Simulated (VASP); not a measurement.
VASP runs on LiCl (rock salt) share one base input (PBE GGA, plane waves, VASP's PBE PAW potentials (set 64)) and change the settings named in each case.

**INCAR**
```
SYSTEM = LiCl
PREC = Accurate
ENCUT = 520
EDIFF = 1E-6
NELM = 100
ALGO = Normal
LREAL = .FALSE.
LASPH = .TRUE.
ISMEAR = 0
SIGMA = 0.05
GGA = PE
LWAVE = .FALSE.
LCHARG = .FALSE.
ISIF = 2
```

KPOINTS:
```
K-points
0
Gamma
  8 8 8
0 0 0
```

**POSCAR**
```
LiCl
1.0
  0.0000000000   2.5829500000   2.6094630000
  2.6234530000   0.0000000000   2.6094630000
  2.6234530000   2.5829500000   0.0000000000
Li Cl
1 1
direct
  0.0000000000   0.0000000000   0.0000000000
  0.4897080000   0.5102920000   0.5102920000
```

POTCAR, in this order: Li_sv Cl (PBE.64 set). Program: vasp_std.

```
change            P (GPa)  electronic steps
----------------  -------  ----------------
base run            -1.08                12
ALGO = Fast         -1.10                16
ALGO = VeryFast     -1.09                27
ALGO = All          -1.09                16
ALGO = Damped       -1.09                23
ALGO = Conjugate    -1.09                16
```

The compound is LiCl in the rock salt structure. The cell is strained away from cubic and was not relaxed at this level, and atoms are displaced from their ideal sites, so the pressures are those of this distorted cell.
